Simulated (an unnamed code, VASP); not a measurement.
# Cross-check of SiC (wurtzite SiC, size series) between VASP and the unnamed code, part 2 of 2

Wanted: the spread between two codes on one cell, functional and k mesh. Of the first pair: The structure shown is the start of the unnamed-code relaxation below; VASP solves that cell, so the two are compared at the walk's first step.

VASP 6.6.1 and the unnamed code.

So far. Step 3 (VASP: single point, PBE, start cell, pair 1): The run ends at a pressure of 4.16 GPa, with forces up to 0.23 eV/Å.

### Step 6. VASP: single point, PBE, relaxed cell, pair 2

Level of this step: PBE; plane waves and PAW (Si, C) (VASP).

The same cell, functional, mesh and smearing now go to VASP, with its own data sets.

INCAR reads:

```
SYSTEM = SiC
PREC = Accurate
ENCUT = 600
EDIFF = 1E-06
NELM = 120
ISMEAR = -1
SIGMA = 0.025
LREAL = Auto
ALGO = Normal
GGA = PE
NBANDS = 200
LORBIT = 11
LWAVE = .FALSE.
LCHARG = .FALSE.
ISIF = 2
LASPH = .TRUE.
GGA_COMPAT = .FALSE.
EFERMI = MIDGAP
NCORE = 2
```

POSCAR reads:

```
SiC
1.0
    9.3110820000      0.0000000000      0.0000000000
   -4.6555410000      8.0636340000      0.0000000000
    0.0000000000      0.0000000000     10.1050950000
Si C
36 36
Direct
    0.0000000000      0.0000000000      0.0008500000
    0.1111100000      0.2222200000      0.2508500000
    0.0000000000      0.0000000000      0.5008500000
    0.1111100000      0.2222200000      0.7508500000
    0.0000000000      0.3333300000      0.0008500000
    0.1111100000      0.5555600000      0.2508500000
    0.0000000000      0.3333300000      0.5008500000
    0.1111100000      0.5555600000      0.7508500000
    0.0000000000      0.6666700000      0.0008500000
    0.1111100000      0.8888900000      0.2508500000
    0.0000000000      0.6666700000      0.5008500000
    0.1111100000      0.8888900000      0.7508500000
    0.3333300000      0.0000000000      0.0008500000
    0.4444400000      0.2222200000      0.2508500000
    0.3333300000      0.0000000000      0.5008500000
    0.4444400000      0.2222200000      0.7508500000
    0.3333300000      0.3333300000      0.0008500000
    0.4444400000      0.5555600000      0.2508500000
    0.3333300000      0.3333300000      0.5008500000
    0.4444400000      0.5555600000      0.7508500000
    0.3333300000      0.6666700000      0.0008500000
    0.4444400000      0.8888900000      0.2508500000
    0.3333300000      0.6666700000      0.5008500000
    0.4444400000      0.8888900000      0.7508500000
    0.6666700000      0.0000000000      0.0008500000
    0.7777800000      0.2222200000      0.2508500000
    0.6666700000      0.0000000000      0.5008500000
    0.7777800000      0.2222200000      0.7508500000
    0.6666700000      0.3333300000      0.0008500000
    0.7777800000      0.5555600000      0.2508500000
    0.6666700000      0.3333300000      0.5008500000
    0.7777800000      0.5555600000      0.7508500000
    0.6666700000      0.6666700000      0.0008500000
    0.7777800000      0.8888900000      0.2508500000
    0.6666700000      0.6666700000      0.5008500000
    0.7777800000      0.8888900000      0.7508500000
    0.1111100000      0.2222200000      0.0616500000
    0.0000000000      0.0000000000      0.3116500000
    0.1111100000      0.2222200000      0.5616500000
    0.0000000000      0.0000000000      0.8116500000
    0.1111100000      0.5555600000      0.0616500000
    0.0000000000      0.3333300000      0.3116500000
    0.1111100000      0.5555600000      0.5616500000
    0.0000000000      0.3333300000      0.8116500000
    0.1111100000      0.8888900000      0.0616500000
    0.0000000000      0.6666700000      0.3116500000
    0.1111100000      0.8888900000      0.5616500000
    0.0000000000      0.6666700000      0.8116500000
    0.4444400000      0.2222200000      0.0616500000
    0.3333300000      0.0000000000      0.3116500000
    0.4444400000      0.2222200000      0.5616500000
    0.3333300000      0.0000000000      0.8116500000
    0.4444400000      0.5555600000      0.0616500000
    0.3333300000      0.3333300000      0.3116500000
    0.4444400000      0.5555600000      0.5616500000
    0.3333300000      0.3333300000      0.8116500000
    0.4444400000      0.8888900000      0.0616500000
    0.3333300000      0.6666700000      0.3116500000
    0.4444400000      0.8888900000      0.5616500000
    0.3333300000      0.6666700000      0.8116500000
    0.7777800000      0.2222200000      0.0616500000
    0.6666700000      0.0000000000      0.3116500000
    0.7777800000      0.2222200000      0.5616500000
    0.6666700000      0.0000000000      0.8116500000
    0.7777800000      0.5555600000      0.0616500000
    0.6666700000      0.3333300000      0.3116500000
    0.7777800000      0.5555600000      0.5616500000
    0.6666700000      0.3333300000      0.8116500000
    0.7777800000      0.8888900000      0.0616500000
    0.6666700000      0.6666700000      0.3116500000
    0.7777800000      0.8888900000      0.5616500000
    0.6666700000      0.6666700000      0.8116500000
```

KPOINTS reads:

```
Automatic mesh
0
Gamma
1 1 1
0 0 0
```

Potentials, in the order of the species: Si and C (PBE family, release 64).

Launch:

```console
$ mpirun -np 8 vasp_gam
```

The program printed:

```text
[... set-up lines as in an earlier step ...]
 entering main loop
       N       E                     dE             d eps       ncg     rms          rms(c)
DAV:   1     0.177239266786E+04    0.17724E+04   -0.16383E+05   400   0.155E+03
DAV:   2    -0.396556576880E+03   -0.21689E+04   -0.20004E+04   496   0.288E+02
DAV:   3    -0.597361212681E+03   -0.20080E+03   -0.19848E+03   496   0.818E+01
DAV:   4    -0.602222490931E+03   -0.48613E+01   -0.48404E+01   488   0.138E+01
[...]
DAV:  12    -0.533106027836E+03   -0.15616E-04   -0.97618E-05   488   0.180E-02    0.161E-02
DAV:  13    -0.533106039219E+03   -0.11382E-04   -0.78846E-06   472   0.583E-03    0.748E-03
DAV:  14    -0.533106039790E+03   -0.57132E-06   -0.30503E-07   312   0.133E-03
   1 F= -.53310604E+03 E0= -.53310604E+03  d E =-.280772E-19
```

Parts of OUTCAR (step 6):

```text
 POSITION                                       TOTAL-FORCE (eV/Angst)
 -----------------------------------------------------------------------------------
      0.00000      0.00000      0.00859        -0.001274      0.000736     -0.002573
     -0.00000      1.79190      2.53486         0.001036     -0.000159      0.001177
      0.00000      0.00000      5.06114        -0.001274      0.000736     -0.002573
     -0.00000      1.79190      7.58741         0.001036     -0.000159      0.001177
     -1.55183      2.68785      0.00859        -0.000619     -0.001742      0.001149
     -1.55188      4.47983      2.53486         0.000619      0.001742      0.001149
     -1.55183      2.68785      5.06114        -0.000619     -0.001742      0.001149
     -1.55188      4.47983      7.58741         0.000619      0.001742      0.001149
     -3.10371      5.37578      0.00859        -0.001036      0.000159      0.001177
     -3.10371      7.16768      2.53486         0.001274     -0.000736     -0.002573
     -3.10371      5.37578      5.06114        -0.001036      0.000159      0.001177
     -3.10371      7.16768      7.58741         0.001274     -0.000736     -0.002573
      3.10366      0.00000      0.00859        -0.000656      0.000818      0.001177
      3.10366      1.79190      2.53486        -0.001707     -0.002156     -0.000658
[...]
-----------------------------------------------------------------------------------
    total drift:                               -0.000000      0.000000     -0.043429

  FREE ENERGIE OF THE ION-ELECTRON SYSTEM (eV)
  ---------------------------------------------------
  free  energy   TOTEN  =      -533.1060397899 eV

  energy  without entropy=     -533.1060397899  energy(sigma->0) =     -533.10603979
```

The run ends at a pressure of -0.19 GPa, with forces up to 0.0030 eV/Å.

### Step 7. Side by side

What differs besides the data sets and the points named for the pairs above, as far as they apply: the unnamed code takes its cutoff from its data sets, VASP runs at 600 eV. Total energies have different zeros and are not compared.

Compared:

| quantity | unnamed code | VASP | difference |
| --- | --- | --- | --- |
| pressure (GPa) | 0.00 | -0.19 | +0.19 |
| gap on the k mesh (eV) | 2.330 | 2.328 | +0.002 |

The largest component of a force difference here is 3 meV/Å. A gap on the mesh is an upper bound, since the band edges may lie between its points.

### Step 8. Results

```json
{
 "r.m.s. force difference (single point, PBE, start cell, pair 1)": "0.36 meV/Å",
 "difference in gap on the k mesh (single point, PBE, relaxed cell, pair 2)": "0.0019 eV"
}
```

**Reading.** The r.m.s. force difference is 0.36 meV/Å (single point, PBE, start cell, pair 1), within the 12 meV/Å picked in this series as the mark of a large difference. Such differences can come from data sets, numerical settings and the points named under the comparisons, not from the functional's error against experiment.

[Lines on the potential files, build, host, timing and source positions are cut from VASP's logs without a mark.]

[Logs are printed without paths, hosts, clocks, repeated set-up lines and the standing remarks that a program may print on its own settings, such as how far it seeks lower states.]

[Hosts, paths, dates, database ids (printed as entryN), source tags and the programs' standing remarks are cut or masked in the printed files.]

[VASP runs that did not converge can be left out without a line of their own.]
